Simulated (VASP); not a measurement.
Consider the following.

```yaml
crystal:
  lattice:
    - [0.00000, 2.90359, 2.90359]
    - [2.90359, 0.00000, 2.90359]
    - [2.90359, 2.90359, 0.00000]
  atoms:
    - { symbol: Pr, position: [0.00000, 0.00000, 0.00000] }
    - { symbol: S, position: [0.50000, 0.50000, 0.50000] }
```

Method: PBEsol GGA, VASP's PBE PAW potentials (set 64) (plane waves; VASP). Settings: 300 eV cut-off, 13×13×13 Γ-centred mesh, Gaussian smearing of 0.14 eV, potentials Pr S.

The run has a spin-polarised start. Other spin orders were not tried in this run.

Give the spin-up energies of bands 6 to 13 at the high-symmetry points, in eV from the Fermi level.

```csv
band,Γ,X,U,L,W
6,-3.09,-3.83,-4.41,-5.77,-4.57
7,-3.09,-3.26,-3.87,-4.50,-3.81
8,-3.09,-3.26,-3.87,-4.50,-3.81
9,0.07,-1.74,-0.66,-0.19,-0.28
10,0.07,-0.13,-0.15,-0.19,-0.28
11,0.07,0.04,0.05,0.03,0.07
12,0.19,0.04,0.10,0.07,0.12
13,0.33,0.22,0.17,0.29,0.12
```

Give the spin-down energies of bands 6 to 13 at the high-symmetry points, in eV from the Fermi level.

```
band      Γ      X      U      L      W
----  -----  -----  -----  -----  -----
6     -2.99  -3.65  -4.25  -5.58  -4.46
7     -2.99  -3.13  -3.77  -4.41  -3.63
8     -2.99  -3.13  -3.68  -4.41  -3.63
9      0.81  -1.28   0.03   1.03   0.82
10     0.81   1.37   1.27   1.42   0.82
11     0.81   1.58   1.49   1.42   1.47
12     1.18   1.58   1.56   1.59   1.58
13     1.68   1.58   1.59   1.67   1.63
```

It has no gap at this level: it comes out as a metal or semimetal.

The structure comes from a computed database's PrS entry (Fm-3m); how it stands against other phases isn't given here. The cell was not relaxed at this level.
